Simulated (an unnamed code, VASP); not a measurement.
# HfTe2 in two plane-wave programs

One calculation is typed for both programs; each brings its own data sets. How far apart do they land? The cell is taken from a series of runs on this material, whose earlier steps may have relaxed, scaled, displaced or heated it; both programs get it as it stands.

Calculated with the unnamed code; plane waves, with VASP 6.6.1 beside it; LDA.

## 1. The starting structure

The cell holds 3 atoms: 1 Hf and 2 Te. Cell: a = 3.802 Å, b = 3.945 Å, c = 31.000 Å, α = 90.0°, β = 90.0°, γ = 118.8°. Vacuum lies along c.

## 2. The unnamed code: zone-centre phonons, LDA

The unnamed code runs on its PAW soft_1 files.

Second derivatives magnify differences that forces hide, and they need a tight electronic threshold.

input.yaml

```yaml
crystal:
  lattice:
    - [3.8019208911, 0.0, 0.0]
    - [-1.9009604455, 3.4571880788, 0.0]
    - [0.0, 0.0, 31.0]
  atoms:
    - { symbol: Hf, position: [0.3364590283, 0.6729180566, 0.3225806452] }
    - { symbol: Te, position: [0.6651038191, 0.3302076383, 0.3807642497] }
    - { symbol: Te, position: [0.6651038191, 0.3302076383, 0.2643970407] }
  periodic: [true, true, false]
kpoints:
  mp_grid: { grid: [12, 12, 1] }
hamiltonian:
  xc: lda
  pseudopotentials: { kind: paw, paw: { folder: soft_1 }, xc_functional: pbe }
scf:
  occupations: { method: gaussian, width: 0.02 }
output:
  eigenvalues: true
phonons:
  method: dfpt
```

Run with:

```bash
$ dft run input.yaml --threads 4 --pin off --max-ram 16384MiB --backend cpu --events-out ev --progress --plain --runs-dir out
```

Numbers of over 12 decimals in the logs are rounded to 6 here.

Log:

```text
Warning: crystal.symmetry: narrowed to the stabiliser of the run's FFT grids — unitary ops 4 → 2. A phonons.method: dfpt run fills in the rows of the dynamical matrix that it does not solve by its symmetry operations, which is exact only for operations that map its FFT grids onto themselves: filled in by any other, the frequencies could depend on the order in which like atoms are typed, or, by more than the grids' own error, on where the crystal sits among the grids' points. Excluded: 2 operations. The run can therefore solve more perturbations, solve them on more k-points, or both, and cost more. [rest of the remark cut]
Engine: dft, aarch64-unknown-linux-gnu
Pseudopotentials: kind: paw
Pseudopotential: Hf, paw, valence charge 26, recommended cutoff 420 eV (normal), soft_1/Hf.paw
Pseudopotential: Te, paw, valence charge 16, recommended cutoff 420 eV (normal), soft_1/Te.paw
Functional definition: SPW92
  exchange = slater_x
  correlation = pw_c
Crystal: 3 atoms, lattice volume = 407.463 Å³
Basis set: ecut = 420 eV, 8015 PW (Γ), exchange–correlation on 54×54×432 points (8 copies of the dense FFT grid, shifted against one another)
Bands: 35, of which v1, the nominal top of the filled ones, is band 29 counted from 1 (28 counted from 0)
Symmetry: 4 space group operations
k-points: 43 of 144 (irreducible under 2 space group operations, time reversal used)
Non-local potential: Hf, projectors of the file, l = 0: 3, l = 1: 2, l = 2: 2, l = 3: 3
Non-local potential: Te, projectors of the file, l = 0: 2, l = 1: 2, l = 2: 2, l = 3: 1
PAW form: soft (Blöchl's): semilocal exchange-correlation on the pseudo side does not see the compensation charge
PAW frozen core: Hf, regenerated for the run's functional, and the local potential with it (the file was generated under x = pbe(κ = 0.804, μ = 0.219515), c = pbe(β = 0.066725))
PAW frozen core: Te, regenerated for the run's functional, and the local potential with it (the file was generated under x = pbe(κ = 0.804, μ = 0.219515), c = pbe(β = 0.066725))
PAW one-centre angular grid: Hf, 590 points (default); XC on 64 Gauss nodes
PAW one-centre angular grid: Te, 590 points (default); XC on 64 Gauss nodes
Initial density: superposition of atomic densities (neutral atoms: chi_scale 0, normalization atom)
Initial wavefunctions: pseudopotential atomic-orbital guess
Functional: x = slater, c = lda
iter 1 solved again at ethr=2.08e-3 eV; its pass at ethr=3.10e-3 eV (dr2=1.21e0 eV) is discarded
SCF iter   1: F=—  HF=-29134.160489 eV  |F-HF|=—  |Δ(HF+E_count)|=         —  Δρ=1.42e-2  dr2=1.21e0  ethr=2.08e-3  ⟨swp⟩=1.3  Hψ=11864  notcnv=0
preconditioner: auto → Resta (q_TF=auto, 1.971 Å⁻¹)  ε∞=1.8  [insulator: Δε(μ)=0.405 eV  Ē_g=11.070 eV  σ=0.020 eV  W_gap=1.00  n_scr=52 (ndim 8)  ℏωp=10.1 eV  f_vac=0.752  D(μ)=0.00/eV (n_scr^D=0)  ε∞_Penn≈1.8  vacuum switching on, ρ_ref=8.9e-3 e/Å³]
SCF iter   2: F=—  HF=-29133.837205 eV  |F-HF|=—  |Δ(HF+E_count)|=   3.23e-1  Δρ=6.39e-3  dr2=2.34e-1  ethr=2.08e-3  ⟨swp⟩=4.0  Hψ=2750  notcnv=0
SCF iter   3: F=—  HF=-29133.817705 eV  |F-HF|=—  |Δ(HF+E_count)|=   1.95e-2  Δρ=3.91e-3  dr2=1.82e-1  ethr=4.04e-4  ⟨swp⟩=5.4  Hψ=4035  notcnv=0  defer=3
SCF iter   4: F=—  HF=-29133.788836 eV  |F-HF|=—  |Δ(HF+E_count)|=   2.89e-2  Δρ=1.32e-3  dr2=8.13e-3  ethr=3.14e-4  ⟨swp⟩=4.1  Hψ=2554  notcnv=0  defer=26
SCF iter   5: F=—  HF=-29133.788194 eV  |F-HF|=—  |Δ(HF+E_count)|=   6.42e-4  Δρ=3.68e-4  dr2=2.99e-4  ethr=1.40e-5  ⟨swp⟩=3.3  Hψ=3185  notcnv=0  defer=42
SCF iter   6: F=—  HF=-29133.788212 eV  |F-HF|=—  |Δ(HF+E_count)|=   1.85e-5  Δρ=1.25e-4  dr2=3.32e-5  ethr=5.15e-7  ⟨swp⟩=3.1  Hψ=3026  notcnv=0  defer=42
SCF iter   7: F=—  HF=-29133.788205 eV  |F-HF|=—  |Δ(HF+E_count)|=   7.83e-6  Δρ=5.36e-5  dr2=9.10e-6  ethr=5.72e-8  ⟨swp⟩=3.0  Hψ=3263  notcnv=0  defer=42
SCF iter   8: F=—  HF=-29133.788200 eV  |F-HF|=—  |Δ(HF+E_count)|=   4.78e-6  Δρ=1.87e-5  dr2=1.12e-6  ethr=1.57e-8  ⟨swp⟩=2.9  Hψ=3130  notcnv=0  defer=42
SCF iter   9: F=—  HF=-29133.788284 eV  |F-HF|=—  |Δ(HF+E_count)|=   8.46e-5  Δρ=3.59e-6  dr2=4.35e-8  ethr=1.93e-9  ⟨swp⟩=3.0  Hψ=3318  notcnv=0  defer=42
SCF iter  10: F=—  HF=-29133.788284 eV  |F-HF|=—  |Δ(HF+E_count)|=   1.18e-8  Δρ=1.33e-6  dr2=5.01e-9  ethr=7.50e-11  ⟨swp⟩=3.1  Hψ=3281  notcnv=0  defer=42
SCF iter  11: F=—  HF=-29133.788284 eV  |F-HF|=—  |Δ(HF+E_count)|=  7.97e-10  Δρ=1.10e-7  dr2=9.31e-11  ethr=8.64e-12  ⟨swp⟩=2.9  Hψ=3005  notcnv=0  defer=42
SCF iter  12: F=-29133.788284 eV  HF=-29133.788284 eV  |F-HF|=4.00e-11  |Δ(HF+E_count)|=  7.28e-11  Δρ=3.33e-8  dr2=5.76e-12  ethr=1.00e-12  ⟨swp⟩=18.1  Hψ=11697  notcnv=0
SCF 1 converged in 12 iterations: F = -29133.788284 eV  dr2 = 5.76e-12
  greatest PAW one-centre occupation: 0.999 electrons in one spin orbital (limit 2), on the Te atom at site 2 (counted from 0), in its partial waves of l = 2
DFPT response loops at Γ: preconditioner auto → none (partly filled bands, converged f_vac=0.757); β = 0.50; Broyden in place of MSR1
SCF converged after 12 iterations
Free energy (F): -29133.788284 eV
Harris-Foulkes:  -29133.788284 eV  (|F-HF|=4.00e-11)
Internal energy: -29133.788284 eV  (E = F + TS)
E sigma→0 (E₀):  -29133.788284 eV
Entropy (-TS):   -0.000000 eV (-0.000 meV/atom)
Fermi energy:    -5.578624 eV
--- Per-component energies (eV) ---
  E_band       = -1590.624871
  E_kinetic    = 754.382225
  E_local      = -151986.023792  (includes V_loc(G=0)·N_el)
  E_nonlocal   = 217.806567
  E_hartree    = 75373.970137
  E_xc         = -506.780877
  E_vxc        = -458.183486  (∫ρ·V_xc dr)
  E_paw        = -16494.056142  (= ΣΔE_a)
  E_vpaw       = -866.546429  (= ΣTr[D̂ρ^β])
  E_aug_tail   = 0.000255  (compensation charges beyond the density's cutoff)
  E_ewald      = 63503.098970
  E_core_change = 3.814372  (= ΣΔE_core)
  E_smearing   = -0.000000  (= −TS)
  E_closure    = 0.000000  (closes the sum)
  Σ components = -29133.788284   (vs F -29133.788284, Δ=0.00e0)
--- Band table (eV; the first three rows and the last of 43) ---
  k-point 0: bands = [... 25 lower, -6.5972, -6.4106, -5.9877, -5.6293, -4.2883, -2.4474, -2.4096, -2.2946, ... 2 higher]
  k-point 1: bands = [... 25 lower, -6.6107, -6.5486, -5.9948, -5.7555, -4.3840, -2.6361, -2.5032, -2.1390, ... 2 higher]
  k-point 2: bands = [... 25 lower, -7.0952, -6.4156, -6.0850, -6.0525, -4.6896, -2.7892, -2.5073, -2.2489, ... 2 higher]
  k-point 42: bands = [... 25 lower, -8.3076, -7.6805, -7.6168, -6.1531, -4.9520, -2.8170, -2.2946, -2.0189, ... 2 higher]
--- Phonons (Γ-DFPT): 9 representative perturbations + reference, on 43 of 144 k-points (Σ response iterations 38) ---
  ASR residual: 2.148e-4 → 0.000e0 eV/Å²; symmetrization residual: 1.061e-5 eV/Å²
  The last average, over the group as it would stand without the narrowing to the FFT grids, took up to 2.761e-5 eV/Å² of the zone centre's force constants
  ASR residual per site (eV/Å²): 2.15e-4 1.36e-5 5.41e-5
  Γ frequencies (cm⁻¹): 0.00 0.00 0.00 44.65 56.34 119.73 134.37 158.63 172.98
  non-analytic LO–TO correction: not included (Born effective charges unavailable; polar crystals: no LO–TO splitting at Γ)
```

The job ended after 3 min (4 threads of Arm Neoverse V2, shared host; peak memory 2 GiB).

(Continued in part 2 of 2.)

[Lines on the potential files, build, host, timing and source positions are cut from VASP's logs without a mark.]

[Logs are printed without paths, hosts, clocks, repeated set-up lines and the standing remarks that a program may print on its own settings, such as how far it seeks lower states.]

[Hosts, paths, dates, database ids (printed as entryN), source tags and the programs' standing remarks are cut or masked in the printed files.]

[VASP runs that did not converge can be left out without a line of their own.]
